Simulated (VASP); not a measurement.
# Ga3W2F (P6/mmm) in VASP: single point with PBE

Aim: the single point of Ga3W2F with PBE.

Everything below comes from runs of VASP 6.6.1. Logs are shortened: lines on timing, memory, paths and dates and some standing lists are left out, and cuts for length are marked.

## (1) The cell of the first run

Symmetry: P6/mmm, No. 191, hexagonal system. The conventional cell has a = 5.777 Å, b = 5.777 Å, c = 3.365 Å, α = 90.00°, β = 90.00°, γ = 120.00°. Ga (site symmetry mmm) is surrounded by 4 W at 2.37 Å. W (site symmetry -6m2) has 6 Ga at 2.37 Å as nearest neighbours. F (site symmetry 6/mmm) is surrounded by 6 W at 3.34 Å and 12 Ga at 3.34 Å and 2 F at 3.36 Å.

The cell was built by a generator and needn't be a form met in nature.

## (2) Single point, PBE (species swapped into the SmB2Rh3 type (P6/mmm, No. 191))

Contents of INCAR:

```
SYSTEM = Ga3W2F
ALGO = Normal
EDIFF = 1E-6
ENCUT = 520
GGA = PE
ISIF = 2
ISMEAR = 0
LASPH = .True.
LCHARG = .False.
LREAL = .False.
LWAVE = .False.
NBANDS = 46
NELM = 100
PREC = Accurate
SIGMA = 0.1
```

Contents of KPOINTS:

```
k-points
0
Gamma
  3 3 6
  0 0 0
```

Contents of POSCAR:

```
Ga3W2F
1.0
    5.7774098300      0.0000000000      0.0000000000
   -2.8887049100      5.0033836800      0.0000000000
    0.0000000000      0.0000000000      3.3645466600
Ga W F
3 2 1
Direct
    0.5000000000      0.0000000000      0.5000000000
    0.5000000000      0.5000000000      0.5000000000
    0.0000000000      0.5000000000      0.5000000000
    0.3333333300      0.6666666700      0.0000000000
    0.6666666700      0.3333333300      0.0000000000
    0.0000000000      0.0000000000      0.0000000000
```

Potentials or basis: VASP PAW PBE potentials, release 64 (Ga_d, W_sv, F).

Run with:

```bash
cat potpaw_PBE.64/Ga_d/POTCAR potpaw_PBE.64/W_sv/POTCAR potpaw_PBE.64/F/POTCAR > POTCAR
mpirun -np 1 vasp_std > vasp.out
```

OUTCAR:

```text
SYSTEM = Ga3W2F
   EDIFF = 1E-6
   ENCUT = 520
   GGA = PE
   ISIF = 2
   ISMEAR = 0
   LASPH = .True.
   LREAL = .False.
   NELM = 100
   PREC = Accurate

 ion  position               nearest neighbor table
   1  0.500  0.000  0.500-   4 2.37   5 2.37   4 2.37   5 2.37   2 2.89   2 2.89   3 2.89   3 2.89

   2  0.500  0.500  0.500-   4 2.37   5 2.37   4 2.37   5 2.37   1 2.89   1 2.89   3 2.89   3 2.89

   3  0.000  0.500  0.500-   4 2.37   5 2.37   4 2.37   5 2.37   2 2.89   2 2.89   1 2.89   1 2.89

   4  0.333  0.667  0.000-   1 2.37   1 2.37   3 2.37   3 2.37   2 2.37   2 2.37   5 3.34   5 3.34
                             5 3.34
   5  0.667  0.333  0.000-   1 2.37   1 2.37   3 2.37   3 2.37   2 2.37   2 2.37   4 3.34   4 3.34
                             4 3.34
   6  0.000  0.000  0.000-

  LATTYP: Found a hexagonal cell.
 ALAT       =     5.7774098300
 C/A-ratio  =     0.5823624702

  Lattice vectors:

 A1 = (   5.7774098300,   0.0000000000,   0.0000000000)
 A2 = (  -2.8887049100,   5.0033836800,   0.0000000000)
 A3 = (   0.0000000000,   0.0000000000,   3.3645466600)

Analysis of symmetry for initial positions (statically):
=====================================================================
 Subroutine PRICEL returns:
 Original cell was already a primitive cell.

 Routine SETGRP: Setting up the symmetry group for a
 hexagonal supercell.

 Subroutine GETGRP returns: Found 24 space group operations
 (whereof 24 operations were pure point group operations)
 out of a pool of 24 trial point group operations.

The static configuration has the point symmetry D_6h.

Analysis of symmetry for dynamics (positions and initial velocities):
=====================================================================
 Subroutine PRICEL returns:
 Original cell was already a primitive cell.

 Routine SETGRP: Setting up the symmetry group for a
 hexagonal supercell.

 Subroutine GETGRP returns: Found 24 space group operations
 (whereof 24 operations were pure point group operations)
 out of a pool of 24 trial point group operations.

The dynamic configuration has the point symmetry D_6h.

 Subroutine INISYM returns: Found 24 space group operations
 (whereof 24 operations are pure point group operations),
 and found     1 'primitive' translations

----------------------------------------------------------------------------------------

[... 90 lines left out ...]
   NSW    =      0    number of steps for IOM
   IBRION =     -1    ionic relax: 0-MD 1-quasi-New 2-CG
   NFREE  =      0    steps in history (QN), initial steepest desc. (CG)
   ISIF   =      2    stress and relaxation
   ISYM   =      2    0-nonsym 1-usesym 2-fastsym
   POTIM  = 0.5000    time-step for ionic-motion
   TEBEG  =    0.0;   TEEND  =   0.0 temperature during run
   PSTRESS=    0.0 pullay stress
   NELECT =      74.0000    total number of electrons
   NUPDOWN=      -1.0000    fix difference up-down
   EMIN   =  10.00;   EMAX   =-10.00  energy-range for DOS
   EFERMI =   0.00;   METHOD = LEGACY
   ISMEAR =     0;   SIGMA  =   0.10  broadening in eV -4-tet -1-fermi 0-gaus
   EFERMI_NEDOS =   21; number of points for ismear=-14 and -15
   IALGO  =     38    algorithm
   IMIX   =      4    mixing-type and parameters
     AMIX     =   0.40;   BMIX     =  1.00
     AMIX_MAG =   1.60;   BMIX_MAG =  1.00
  volume/ion in A,a.u.               =      16.21       109.39
  Fermi-wavevector in a.u.,A,eV,Ry     =   1.494552  2.824293 30.391119  2.233684
  Thomas-Fermi vector in A             =   2.606810
   LORBIT       =      0    0 simple, 1 ext, 2 COOP (PROOUT), +10 PAW based schemes
   GGA     = PE    functional components
   LHFCALC =     F    Hartree Fock is set to
   AEXX    =    0.0000 exact exchange contribution
   IVDW    =     0    specifies the selected vdW correction
   LEPSILON=     F    determine dielectric tensor
   LRPA    =     F    only Hartree local field effects (RPA)
 non-spin polarized calculation
 Gauss-broadening in eV      SIGMA  =   0.10
  energy-cutoff  :      520.00
  volume of cell :       97.26
 maximum number of plane-waves:      2643
 NGX is ok and might be reduce to    48
   NGX = 21   NGY = 21   NGZ = 13

 number of electron      73.9999996 magnetization

 Free energy of the ion-electron system (eV)
  ---------------------------------------------------
  ext. energy  EPLUGINS =         0.00000000
  ---------------------------------------------------
  free energy    TOTEN  =       -32.02211944 eV

  energy without entropy =      -31.99397533  energy(sigma->0) =      -32.00804739

 E-fermi :   6.0896     XC(G=0): -11.4394

 val. band max:        6.0881712268   @ k =   0.0000   0.0000   0.3333
 cond. band min:       6.1323492154   @ k =   0.3333   0.0000   0.0000
 fundamental gap:      0.0441779886
 Fermi energy:         6.0895539252

 k-point     1 :       0.0000    0.0000    0.0000
  band No.  band energies     occupation
      1     -67.6569      2.00000
      2     -67.6501      2.00000
      3     -32.1175      2.00000
      4     -32.1175      2.00000
      5     -32.0071      2.00000
      6     -32.0071      2.00000
[... 577 lines left out ...]
     45      11.2446      0.00000
     46      12.8495      0.00000

------------------------ aborting loop because EDIFF is reached ----------------------------------------

  FORCE on cell =-STRESS in cart. coord.  units (eV):
  Direction    XX          YY          ZZ          XY          YZ          ZX
  --------------------------------------------------------------------------------------
  -------------------------------------------------------------------------------------
  Total       12.8422440     12.8422440     32.9542644      0.0000000      0.0000000      0.0000000
  in kB      211.5572729    211.5572729    542.8735280      0.0000002      0.0000000      0.0000000
  external PRESSURE =     321.9960246 kB  Pullay stress =       0.0000000 kB

 VOLUME and BASIS-vectors are now :
 -----------------------------------------------------------------------------
  energy-cutoff  :      520.00
  volume of cell :       97.26
      direct lattice vectors                 reciprocal lattice vectors
     5.777409830  0.000000000  0.000000000     0.173087946  0.099932372  0.000000000
    -2.888704910  5.003383680  0.000000000     0.000000000  0.199864744  0.000000000
     0.000000000  0.000000000  3.364546660     0.000000000  0.000000000  0.297216862

 POSITION                                       TOTAL-FORCE (eV/Angst)
 -----------------------------------------------------------------------------------
      2.88870      0.00000      1.68227        -0.000000      0.000000      0.000000
      1.44435      2.50169      1.68227        -0.000000      0.000000      0.000000
     -1.44435      2.50169      1.68227        -0.000000      0.000000      0.000000
     -0.00000      3.33559      0.00000        -0.000000     -0.000000      0.000000
      2.88870      1.66779      0.00000         0.000000      0.000000      0.000000
      0.00000      0.00000      0.00000         0.000000      0.000000      0.000000
 -----------------------------------------------------------------------------------
    total drift:                               -0.000000      0.000000     -0.000000

  FREE ENERGIE OF THE ION-ELECTRON SYSTEM (eV)
  ---------------------------------------------------
  free  energy   TOTEN  =       -32.0221194431 eV

  energy  without entropy=      -31.9939753296  energy(sigma->0) =      -32.00804739
```

OSZICAR:

```text
N       E                     dE             d eps       ncg     rms          rms(c)
DAV:   1     0.894085685276E+03    0.89409E+03   -0.37853E+04  1272   0.275E+03
DAV:   2     0.882789136862E+02   -0.80581E+03   -0.78032E+03  1166   0.742E+02
DAV:   3    -0.278468104689E+02   -0.11613E+03   -0.11125E+03  1272   0.213E+02
DAV:   4    -0.342247069873E+02   -0.63779E+01   -0.62680E+01  1400   0.514E+01
DAV:   5    -0.343628245747E+02   -0.13812E+00   -0.13787E+00  1294   0.702E+00    0.312E+01
DAV:   6    -0.325452845669E+02    0.18175E+01   -0.81951E+00  1228   0.152E+01    0.134E+01
DAV:   7    -0.325002844241E+02    0.45000E-01   -0.11574E+01  1356   0.994E+00    0.824E+00
DAV:   8    -0.320171442973E+02    0.48314E+00   -0.10107E+00  1308   0.581E+00    0.182E+00
DAV:   9    -0.320330035112E+02   -0.15859E-01   -0.41394E-01  1294   0.278E+00    0.112E+00
DAV:  10    -0.320224284190E+02    0.10575E-01   -0.11734E-01  1326   0.129E+00    0.259E-01
DAV:  11    -0.320232294665E+02   -0.80105E-03   -0.19874E-02  1318   0.603E-01    0.250E-01
DAV:  12    -0.320220877088E+02    0.11418E-02   -0.43415E-03  1290   0.255E-01    0.477E-02
DAV:  13    -0.320221388767E+02   -0.51168E-04   -0.88101E-04  1228   0.112E-01    0.418E-02
DAV:  14    -0.320221199815E+02    0.18895E-04   -0.10870E-04  1118   0.452E-02    0.116E-02
DAV:  15    -0.320221198693E+02    0.11221E-06   -0.11653E-05  1030   0.126E-02    0.345E-03
DAV:  16    -0.320221194431E+02    0.42619E-06   -0.72134E-07   678   0.462E-03
   1 F= -.32022119E+02 E0= -.32008047E+02  d E =-.281441E-01
```

Wall time 49 s (1 thread of Intel Xeon Platinum 8488C (Sapphire Rapids), shared host); peak memory 0.25 GiB.

What came out:

* Free energy: -32.0221 eV
* Pressure: 32.2 GPa
* Band gap on the k mesh: none (metal or under the smearing width)

Stress tensor (GPa, compression positive):
```
21.16  0.00  0.00
 0.00 21.16  0.00
 0.00  0.00 54.29
```

Caveat: the k mesh is coarse (spacing up to 0.42 Å⁻¹), so the values aren't converged; the pressure on the cell as given is tens of GPa. The run has no spin-orbit coupling, so splittings on W are missing.
